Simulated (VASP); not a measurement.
# BiSb (zincblende type) (F-43m) in VASP: a series of runs

BiSb (zincblende type) is run at these levels: PBEsol; tasks: single point, relaxation of cell and atoms.

Program: VASP 6.6.1. These are calculated values, not measurements. Logs are shortened: lines on timing, memory, paths and dates and some standing lists are left out, and cuts for length are marked.

## 1. The cell of the first run

Symmetry: F-43m, No. 216, cubic system. Conventional cell: a = 6.408 Å, b = 6.408 Å, c = 6.408 Å, α = 90.00°, β = 90.00°, γ = 90.00°. Within 3.7 Å of Bi (site symmetry -43m) lie 4 Sb at 2.77 Å. Sb (site symmetry -43m) has 4 Bi at 2.77 Å within 3.7 Å.

## 2. Single point, PBEsol (32.90 Å³/atom)

Input file INCAR:

```
PREC = Accurate
ENCUT = 520
EDIFF = 1E-6
ISMEAR = -1
SIGMA = 0.08
LREAL = F
LASPH = T
NELM = 100
ALGO = Normal
ISIF = 2
LWAVE = F
LCHARG = F
GGA = PS
NBANDS = 17
```

Input file KPOINTS:

```
regular mesh
0
Gamma
  12 12 12
```

Input file POSCAR:

```
BiSb
1.0
    0.0000000000      3.2041440552      3.2041440552
    3.2041440552      0.0000000000      3.2041440552
    3.2041440552      3.2041440552      0.0000000000
Bi Sb
1 1
Direct
    0.0000000000      0.0000000000      0.0000000000
    0.2500000000      0.2500000000      0.2500000000
```

Potentials or basis: VASP PAW PBE potentials, release 64 (Bi_d, Sb).

On the command line:

```bash
cat potpaw_PBE.64/Bi_d/POTCAR potpaw_PBE.64/Sb/POTCAR > POTCAR
mpirun -np 1 vasp_std > vasp.out
```

OUTCAR:

```text
PREC = Accurate
   ENCUT = 520
   EDIFF = 1E-6
   ISMEAR = -1
   LREAL = F
   LASPH = T
   NELM = 100
   ISIF = 2
   GGA = PS

 ion  position               nearest neighbor table
   1  0.000  0.000  0.000-   2 2.77   2 2.77   2 2.77   2 2.77
   2  0.250  0.250  0.250-   1 2.77   1 2.77   1 2.77   1 2.77

  LATTYP: Found a face centered cubic cell.
 ALAT       =     6.4082881104

  Lattice vectors:

 A1 = (   0.0000000000,   3.2041440552,   3.2041440552)
 A2 = (   3.2041440552,   0.0000000000,   3.2041440552)
 A3 = (   3.2041440552,   3.2041440552,   0.0000000000)

Analysis of symmetry for initial positions (statically):
=====================================================================
 Subroutine PRICEL returns:
 Original cell was already a primitive cell.

 Routine SETGRP: Setting up the symmetry group for a
 face centered cubic supercell.

 Subroutine GETGRP returns: Found 24 space group operations
 (whereof 24 operations were pure point group operations)
 out of a pool of 48 trial point group operations.

The static configuration has the point symmetry T_d .

Analysis of symmetry for dynamics (positions and initial velocities):
=====================================================================
 Subroutine PRICEL returns:
 Original cell was already a primitive cell.

 Routine SETGRP: Setting up the symmetry group for a
 face centered cubic supercell.

 Subroutine GETGRP returns: Found 24 space group operations
 (whereof 24 operations were pure point group operations)
 out of a pool of 48 trial point group operations.

The dynamic configuration has the point symmetry T_d .

 Subroutine INISYM returns: Found 24 space group operations
 (whereof 24 operations are pure point group operations),
 and found     1 'primitive' translations

----------------------------------------------------------------------------------------

                                     Primitive cell

  volume of cell :      65.7909

  direct lattice vectors                    reciprocal lattice vectors
     0.000000000  3.204144055  3.204144055    -0.156047915  0.156047915  0.156047915
     3.204144055  0.000000000  3.204144055     0.156047915 -0.156047915  0.156047915
     3.204144055  3.204144055  0.000000000     0.156047915  0.156047915 -0.156047915

  length of vectors
     4.531343979  4.531343979  4.531343979     0.270282918  0.270282918  0.270282918

  position of ions in fractional coordinates (direct lattice)
     0.000000000  0.000000000  0.000000000
     0.250000000  0.250000000  0.250000000

  ion indices of the primitive-cell ions
   primitive index   ion index
                 1           1
                 2           2

----------------------------------------------------------------------------------------

 KPOINTS: regular mesh

Automatic generation of k-mesh.
 Grid dimensions read from file:
 generate k-points for:   12   12   12

 Generating k-lattice:

  Cartesian coordinates                     Fractional coordinates (reciprocal lattice)
    -0.013003993  0.013003993  0.013003993     0.083333333  0.000000000  0.000000000
     0.013003993 -0.013003993  0.013003993     0.000000000  0.083333333  0.000000000
     0.013003993  0.013003993 -0.013003993     0.000000000  0.000000000  0.083333333

  Length of vectors
     0.022523576  0.022523576  0.022523576

  Shift w.r.t. Gamma in fractional coordinates (k-lattice)
     0.000000000  0.000000000  0.000000000

 Subroutine IBZKPT returns following result:
 ===========================================

 Found     72 irreducible k-points:

 Following reciprocal coordinates:
            Coordinates               Weight
  0.000000  0.000000  0.000000      1.000000
  0.083333  0.000000  0.000000      8.000000
  0.166667  0.000000  0.000000      8.000000
  0.250000  0.000000  0.000000      8.000000
  0.333333  0.000000  0.000000      8.000000
  0.416667  0.000000  0.000000      8.000000
[... 16 lines left out ...]
  0.500000  0.166667  0.000000     24.000000
 -0.416667  0.166667  0.000000     24.000000
 [... further k-points ...]
   k-points           NKPTS =     72   k-points in BZ     NKDIM =     72   number of bands    NBANDS=     17
   number of dos      NEDOS =    301   number of ions     NIONS =      2
   total plane-waves  NPLWV =  46656
   dimension x,y,z NGX =    36 NGY =   36 NGZ =   36
   dimension x,y,z NGXF=    72 NGYF=   72 NGZF=   72
   ions per type =               1   1
   NGX,Y,Z   is equivalent  to a cutoff of  13.21, 13.21, 13.21 a.u.
   NGXF,Y,Z  is equivalent  to a cutoff of  26.42, 26.42, 26.42 a.u.
 SYSTEM =  unknown system
   PREC   = accura    normal or accurate (medium, high low for compatibility)
   ISTART =      0    job   : 0-new  1-cont  2-samecut
   ICHARG =      2    charge: 1-file 2-atom 10-const
   ISPIN  =      1    spin polarized calculation?
   LNONCOLLINEAR =      F non collinear calculations
   LSORBIT =      F    spin-orbit coupling
   LASPH  =      T    aspherical Exc in radial PAW
   ENCUT  =  520.0 eV  38.22 Ry    6.18 a.u.   8.43  8.43  8.43*2*pi/ulx,y,z
   NELM   =    100;   NELMIN=  2; NELMDL= -5     # of ELM steps
   EDIFF  = 0.1E-05   stopping-criterion for ELM
   LREAL  =      F    real-space projection
   EDIFFG = 0.1E-04   stopping-criterion for IOM
   NSW    =      0    number of steps for IOM
   IBRION =     -1    ionic relax: 0-MD 1-quasi-New 2-CG
   NFREE  =      0    steps in history (QN), initial steepest desc. (CG)
   ISIF   =      2    stress and relaxation
   ISYM   =      2    0-nonsym 1-usesym 2-fastsym
   POTIM  = 0.5000    time-step for ionic-motion
   TEBEG  =    0.0;   TEEND  =   0.0 temperature during run
   PSTRESS=    0.0 pullay stress
   NELECT =      20.0000    total number of electrons
   NUPDOWN=      -1.0000    fix difference up-down
   EMIN   =  10.00;   EMAX   =-10.00  energy-range for DOS
   EFERMI =   0.00;   METHOD = LEGACY
   ISMEAR =    -1;   SIGMA  =   0.08  broadening in eV -4-tet -1-fermi 0-gaus
   EFERMI_NEDOS =   21; number of points for ismear=-14 and -15
   IALGO  =     38    algorithm
   IMIX   =      4    mixing-type and parameters
     AMIX     =   0.40;   BMIX     =  1.00
     AMIX_MAG =   1.60;   BMIX_MAG =  1.00
  volume/ion in A,a.u.               =      32.90       221.99
  Fermi-wavevector in a.u.,A,eV,Ry     =   1.100769  2.080152 16.486071  1.211692
  Thomas-Fermi vector in A             =   2.237185
   LORBIT       =      0    0 simple, 1 ext, 2 COOP (PROOUT), +10 PAW based schemes
   GGA     = PS    functional components
   LHFCALC =     F    Hartree Fock is set to
   AEXX    =    0.0000 exact exchange contribution
   IVDW    =     0    specifies the selected vdW correction
   LEPSILON=     F    determine dielectric tensor
   LRPA    =     F    only Hartree local field effects (RPA)
 non-spin polarized calculation
  energy-cutoff  :      520.00
  volume of cell :       65.79
 maximum number of plane-waves:      1807
 NGX is ok and might be reduce to    36
   NGX = 17   NGY = 17   NGZ = 17

 number of electron      20.0000005 magnetization

 Free energy of the ion-electron system (eV)
  ---------------------------------------------------
  ext. energy  EPLUGINS =         0.00000000
  ---------------------------------------------------
  free energy    TOTEN  =        -7.39322768 eV

  energy without entropy =       -7.37684824  energy(sigma->0) =       -7.38503796

 E-fermi :   6.8872     XC(G=0):  -9.4545

 val. band max:        6.8742030820   @ k =   0.5000   0.3333   0.1667
 cond. band min:       6.9713036473   @ k =  -0.4167   0.3333   0.1667
 fundamental gap:      0.0971005653
 Fermi energy:         6.8872094428

 k-point     1 :       0.0000    0.0000    0.0000
  band No.  band energies     occupation
      1     -16.4261      2.00000
      2     -16.4261      2.00000
      3     -16.4261      2.00000
      4     -16.3652      2.00000
      5     -16.3652      2.00000
      6      -7.3034      2.00000
[... 9 lines left out ...]
     16      13.8936      0.00000
     17      14.2311      0.00000

 k-point     2 :       0.0833    0.0000    0.0000
  band No.  band energies     occupation
      1     -16.4266      2.00000
      2     -16.4254      2.00000
      3     -16.4254      2.00000
      4     -16.3652      2.00000
      5     -16.3652      2.00000
      6      -7.2397      2.00000
[... 9 lines left out ...]
     16      13.3064      0.00000
     17      13.9505      0.00000

 k-point     3 :       0.1667    0.0000    0.0000
  band No.  band energies     occupation
      1     -16.4281      2.00000
      2     -16.4235      2.00000
      3     -16.4235      2.00000
      4     -16.3653      2.00000
      5     -16.3653      2.00000
      6      -7.0528      2.00000
[... 9 lines left out ...]
     16      12.8627      0.00000
     17      13.6286      0.00000

 k-point     4 :       0.2500    0.0000    0.0000
  band No.  band energies     occupation
      1     -16.4300      2.00000
      2     -16.4210      2.00000
      3     -16.4210      2.00000
      4     -16.3653      2.00000
      5     -16.3653      2.00000
      6      -6.7585      2.00000
[... 9 lines left out ...]
     16      12.7905      0.00000
     17      14.1304      0.00000
[... 343 lines left out ...]
      1     -16.4364      2.00000
      2     -16.4154      2.00000
      3     -16.4142      2.00000
      4     -16.3675      2.00000
      5     -16.3635      2.00000
      6      -6.0537      2.00000
[... 9 lines left out ...]
     16      14.5430      0.00000
     17      15.0943      0.00000

 k-point    23 :       0.5000    0.1667    0.0000
  band No.  band energies     occupation
      1     -16.4364      2.00000
      2     -16.4147      2.00000
      3     -16.4134      2.00000
      4     -16.3668      2.00000
      5     -16.3640      2.00000
      6      -5.7557      2.00000
[... 9 lines left out ...]
     16      14.4745      0.00000
     17      14.8119      0.00000

 k-point    24 :      -0.4167    0.1667    0.0000
  band No.  band energies     occupation
      1     -16.4358      2.00000
      2     -16.4147      2.00000
      3     -16.4140      2.00000
      4     -16.3659      2.00000
      5     -16.3648      2.00000
      6      -5.7089      2.00000
[... 9 lines left out ...]
     16      13.5934      0.00000
     17      15.8315      0.00000

 [... further k-points ...]

------------------------ aborting loop because EDIFF is reached ----------------------------------------

  FORCE on cell =-STRESS in cart. coord.  units (eV):
  Direction    XX          YY          ZZ          XY          YZ          ZX
  --------------------------------------------------------------------------------------
  -------------------------------------------------------------------------------------
  Total        6.8832608      6.8832608      6.8832608      0.0000000     -0.0000000      0.0000000
  in kB      167.6249682    167.6249682    167.6249682      0.0000000     -0.0000000      0.0000000
  external PRESSURE =     167.6249682 kB  Pullay stress =       0.0000000 kB

 VOLUME and BASIS-vectors are now :
 -----------------------------------------------------------------------------
  energy-cutoff  :      520.00
  volume of cell :       65.79
      direct lattice vectors                 reciprocal lattice vectors
     0.000000000  3.204144055  3.204144055    -0.156047915  0.156047915  0.156047915
     3.204144055  0.000000000  3.204144055     0.156047915 -0.156047915  0.156047915
     3.204144055  3.204144055  0.000000000     0.156047915  0.156047915 -0.156047915

 POSITION                                       TOTAL-FORCE (eV/Angst)
 -----------------------------------------------------------------------------------
      0.00000      0.00000      0.00000         0.000000     -0.000000      0.000000
      1.60207      1.60207      1.60207        -0.000000      0.000000     -0.000000
 -----------------------------------------------------------------------------------
    total drift:                               -0.000000     -0.000000     -0.000000

  FREE ENERGIE OF THE ION-ELECTRON SYSTEM (eV)
  ---------------------------------------------------
  free  energy   TOTEN  =        -7.3932276761 eV

  energy  without entropy=       -7.3768482356  energy(sigma->0) =       -7.38503796
```

It took 59 s on 1 thread of Intel Xeon 8481C, shared host; peak memory 0.25 GiB.

What came out:

```yaml
Free_energy: -7.3932 eV
Pressure: 16.8 GPa
Band_gap_on_the_k_mesh: zero (bands 10 and 11 overlap by 1.65 eV)
```

Levels at points of the mesh, in eV from the Fermi level:
| k point | band 8 | band 9 | band 10 | band 11 | band 12 | band 13 |
| --- | --- | --- | --- | --- | --- | --- |
| (0.00, 0.00, 0.00) | -1.99 | -1.99 | -1.99 | 0.50 | 0.50 | 0.50 |
| (0.50, 0.00, 0.00) | -3.17 | -3.17 | -2.68 | 1.76 | 1.76 | 4.47 |
| (0.50, 0.50, 0.00) | -4.45 | -4.45 | -1.06 | -0.75 | 5.83 | 5.83 |

Caveat: the cell stands under pressure; the PAW data sets were made with another functional, which shifts forces and pressure a little; spin-orbit coupling is left out, which moves the levels of the heavy elements.

[end of part 1 of 3]

The gap in the log of VASP goes by the Fermi energy; the results here count the filled bands.